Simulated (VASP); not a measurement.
# BeAu (P6/mmm) in VASP: notebook, part 2 of 2

VASP 6.6.1. Earlier steps stand in the parts before.

## (3) Relaxation of cell and atoms, PBE

This run uses another cell than the first one, of 15.54 Å³/atom.

Input file INCAR:

```
  PREC = Accurate
  ENCUT = 600
  EDIFF = 1E-6
  ISMEAR = 0
  SIGMA = 0.1
  LREAL = False
  LASPH = True
  NELM = 100
  ALGO = Normal
  ISIF = 3
  LWAVE = False
  LCHARG = False
  GGA = PE
  IBRION = 2
  NSW = 100
  EDIFFG = -0.01
```

Input file KPOINTS:

```
Automatic mesh
0
Gamma
  24 24 12
```

Input file POSCAR:

```
BeAu
1.0
    2.7686088118      0.0000000000      0.0000000000
   -1.3843044059      2.3976855642      0.0000000000
    0.0000000000      0.0000000000      4.6804623049
Be Au
1 1
Direct
    0.0000000000      0.0000000000      0.0000000000
    0.0000000000      0.0000000000      0.5000000000
```

Potentials or basis: VASP PAW PBE potentials, release 64 (Be, Au).

The run is started by

```sh
cat potpaw_PBE.64/Be/POTCAR potpaw_PBE.64/Au/POTCAR > POTCAR
mpirun -np 1 vasp_std > vasp.out
```

OUTCAR:

```text
PREC = Accurate
   ENCUT = 600
   EDIFF = 1E-6
   ISMEAR = 0
   LREAL = False
   LASPH = True
   NELM = 100
   ISIF = 3
   GGA = PE
   IBRION = 2
   NSW = 100
   EDIFFG = -0.01

 ion  position               nearest neighbor table
   1  0.000  0.000  0.000-   2 2.34   2 2.34
   2  0.000  0.000  0.500-   1 2.34   1 2.34

  LATTYP: Found a hexagonal cell.
 ALAT       =     2.7686088118
 C/A-ratio  =     1.6905466330

  Lattice vectors:

 A1 = (   2.7686088118,   0.0000000000,   0.0000000000)
 A2 = (  -1.3843044059,   2.3976855642,   0.0000000000)
 A3 = (   0.0000000000,   0.0000000000,   4.6804623049)

Analysis of symmetry for initial positions (statically):
=====================================================================
 Subroutine PRICEL returns:
 Original cell was already a primitive cell.

 Routine SETGRP: Setting up the symmetry group for a
 hexagonal supercell.

 Subroutine GETGRP returns: Found 24 space group operations
 (whereof 24 operations were pure point group operations)
 out of a pool of 24 trial point group operations.

The static configuration has the point symmetry D_6h.

Analysis of symmetry for dynamics (positions and initial velocities):
=====================================================================
 Subroutine PRICEL returns:
 Original cell was already a primitive cell.

 Routine SETGRP: Setting up the symmetry group for a
 hexagonal supercell.

 Subroutine GETGRP returns: Found 24 space group operations
 (whereof 24 operations were pure point group operations)
 out of a pool of 24 trial point group operations.

The dynamic configuration has the point symmetry D_6h.

 Subroutine INISYM returns: Found 24 space group operations
 (whereof 24 operations are pure point group operations),
 and found     1 'primitive' translations

[... 130 lines left out ...]
 maximum number of plane-waves:      1063
 NGX is ok and might be reduce to    24
   NGX = 11   NGY = 11   NGZ = 19

--------------------------------------- Ionic step        1  -------------------------------------------

 number of electron      13.0000000 magnetization

 Free energy of the ion-electron system (eV)
  ---------------------------------------------------
  ext. energy  EPLUGINS =         0.00000000
  ---------------------------------------------------
  free energy    TOTEN  =        -5.96062997 eV

  energy without entropy =       -5.95835894  energy(sigma->0) =       -5.95949445

------------------------ aborting loop because EDIFF is reached ----------------------------------------

  FORCE on cell =-STRESS in cart. coord.  units (eV):
  Direction    XX          YY          ZZ          XY          YZ          ZX
  --------------------------------------------------------------------------------------
  -------------------------------------------------------------------------------------
  Total       -0.0225908     -0.0225908      0.1295027     -0.0000000      0.0000000      0.0000000
  in kB       -1.1649274     -1.1649274      6.6780065     -0.0000000      0.0000000      0.0000000
  external PRESSURE =       1.4493839 kB  Pullay stress =       0.0000000 kB
[... 59 lines left out ...]
--------------------------------------- Ionic step        3  -------------------------------------------

 number of electron      13.0000000 magnetization

 Free energy of the ion-electron system (eV)
  ---------------------------------------------------
  ext. energy  EPLUGINS =         0.00000000
  ---------------------------------------------------
  free energy    TOTEN  =        -5.96083710 eV

  energy without entropy =       -5.95855438  energy(sigma->0) =       -5.95969574

 E-fermi :   6.7940     XC(G=0): -10.9227

 val. band max:        6.7887477758   @ k =   0.2917   0.0417   0.0833
 cond. band min:       6.8013244782   @ k =   0.2500   0.0000   0.0000
 fundamental gap:      0.0125767024
 Fermi energy:         6.7939806106

 k-point     1 :       0.0000    0.0000    0.0000
  band No.  band energies     occupation
      1      -2.7607      2.00000
      2      -0.5585      2.00000
      3       1.7338      2.00000
      4       1.7338      2.00000
      5       3.4372      2.00000
      6       3.4372      2.00000
      7       4.3087      2.00000
      8       7.3278      0.00000
      9      17.1166      0.00000
     10      17.1166      0.00000
[... 287 lines left out ...]
 k-point    24 :       0.4583    0.0417    0.0000
  band No.  band energies     occupation
      1      -0.5496      2.00000
      2       0.6986      2.00000
      3       1.2798      2.00000
      4       2.8597      2.00000
      5       3.9994      2.00000
      6       4.8828      2.00000
      7       8.0026      0.00000
      8       8.9321      0.00000
      9      10.2313      0.00000
     10      13.3884      0.00000

 [... further k-points ...]

------------------------ aborting loop because EDIFF is reached ----------------------------------------

  FORCE on cell =-STRESS in cart. coord.  units (eV):
  Direction    XX          YY          ZZ          XY          YZ          ZX
  --------------------------------------------------------------------------------------
  -------------------------------------------------------------------------------------
  Total       -0.0164813     -0.0164813     -0.0078487      0.0000000     -0.0000000      0.0000000
  in kB       -0.8482685     -0.8482685     -0.4039585      0.0000000     -0.0000000      0.0000000
  external PRESSURE =      -0.7001651 kB  Pullay stress =       0.0000000 kB
[... 17 lines left out ...]
  FREE ENERGIE OF THE ION-ELECTRON SYSTEM (eV)
  ---------------------------------------------------
  free  energy   TOTEN  =        -5.9608371011 eV

  energy  without entropy=       -5.9585543790  energy(sigma->0) =       -5.95969574

 reached required accuracy - stopping structural energy minimisation
```

Wall time 61 s (1 thread of Intel Xeon 6975P-C (Granite Rapids), shared host); peak memory 0.33 GiB.

Results:

* Free energy: -5.9608 eV
* Relaxed volume: 15.56 Å³/atom
* Relaxed cell: a = 2.767 Å, b = 2.767 Å, c = 4.694 Å, α = 90.00°, β = 90.00°, γ = 120.00°
* Space group after relaxing (to 0.1 Å): P6/mmm (No. 191)
* Energy gained by relaxing: 0.1 meV/atom
* Ionic steps: 3
* Pressure after relaxing: -0.1 GPa
* Band gap on the k mesh: zero (an odd number of electrons rules out a gap without spin polarisation)

Step by step:
```tsv
step	energy change (eV)	largest force (eV/Å)	pressure (GPa)	volume (Å³)
1	0.0000	0.0000	0.14	31.07
2	-0.0002	0.0000	-0.12	31.13
3	-0.0002	0.0000	-0.07	31.13
```

Final structure:
```xyz
2
Lattice="2.7672 0.0000 0.0000 -1.3836 2.3965 0.0000 0.0000 0.0000 4.6942" Properties=species:S:1:pos:R:3 pbc="T T T"
Be    0.0000    0.0000    0.0000
Au   -1.3836    2.3965    2.3471
```

Caveat: spin-orbit coupling is left out, which moves the levels of the heavy elements.

## (4) Single point, PBE

This run uses another cell than the first one, of 14.33 Å³/atom.

Input file INCAR:

```
PREC     = Accurate       # precision mode
ENCUT    = 520            # plane-wave cutoff, eV
EDIFF    = 1E-6           # SCF threshold, eV
ISMEAR   = 0              # smearing method
SIGMA    = 0.1            # smearing width, eV
LREAL    = False          # projectors in reciprocal space
LASPH    = True           # aspherical terms in the spheres
NELM     = 100            # most SCF steps
ALGO     = Normal         # electronic algorithm
ISIF     = 2              # what is computed and relaxed
LWAVE    = False          # write WAVECAR
LCHARG   = True           # write CHGCAR
GGA      = PE             # functional
LELF     = True           # ELF
LVHAR    = True         
NBANDS   = 14             # bands
```

Input file KPOINTS:

```
regular mesh
0
Gamma
  12 12 4
```

Input file POSCAR:

```
BeAu
1.0
    2.4206476000      0.0000000000      0.0000000000
   -1.2103238000      2.0963423100      0.0000000000
    0.0000000000      0.0000000000      5.6483511300
Be Au
1 1
Direct
    0.0000000000      0.0000000000      0.0000000000
    0.0000000000      0.0000000000      0.5000000000
```

The run is started by

```sh
cat potpaw_PBE.64/Be/POTCAR potpaw_PBE.64/Au/POTCAR > POTCAR
mpirun -np 1 vasp_std > vasp.out
```

Run time: 10 s. Hardware: 1 thread of Intel Xeon 6975P-C (Granite Rapids), shared host; peak memory 0.15 GiB.

The run converged. Its results:

* Free energy: -4.5901 eV
* Pressure: 45.8 GPa
* Band gap on the k mesh: zero (an odd number of electrons rules out a gap without spin polarisation)

Stress tensor (GPa, compression positive):
```
69.65  0.00  0.00
 0.00 69.65  0.00
 0.00  0.00 -1.97
```

Levels at points of the mesh, in eV from the Fermi level:
```
           k point  band 5  band 6  band 7  band 8  band 9  band 10
(0.00, 0.00, 0.00)   -3.58   -2.81   -2.34   -2.34    7.39    15.68
(0.50, 0.00, 0.00)   -1.73   -0.38    2.10    3.12    3.66     9.07
(0.00, 0.00, 0.50)   -6.38   -2.34   -2.34    2.18    3.25    15.83
(0.50, 0.00, 0.50)   -0.92   -0.38    0.89    1.78    5.29    10.40
```

Caveat: the stress differs along the axes, from -2 to 70 GPa; spin-orbit coupling is left out, which moves the levels of the heavy elements.

## (5) Overview

| task | cell | k mesh | cutoff (eV) | gap on the mesh (eV) | pressure (GPa) |
| --- | --- | --- | --- | --- | --- |
| single point | a = 2.768, b = 2.768, c = 4.692 Å, angles 90.0, 90.0, 120.0°, 2 atoms | 24 × 24 × 12 | 520 | none | -0.2 |
| relaxation of cell and atoms | relaxed from a = 2.769, b = 2.769, c = 4.680 Å, angles 90.0, 90.0, 120.0°, 2 atoms | 24 × 24 × 12 | 600 | none | -0.1 |
| single point | a = 2.421, b = 2.421, c = 5.648 Å, angles 90.0, 90.0, 120.0°, 2 atoms | 12 × 12 × 4 | 520 | none | 45.8 |

Alike in all rows: level PBE; potentials or basis VASP PAW PBE potentials, release 64 (Be, Au); no spin polarisation; smearing gaussian 0.1 eV.

Caveats: spin-orbit coupling is left out, which moves the levels of the heavy elements; the stress differs along the axes, from -2 to 70 GPa (at least some runs).

Total energies depend on the potentials used, so only differences within one code and one set of settings carry meaning.

The gap in the log of VASP goes by the Fermi energy; the results here count the filled bands.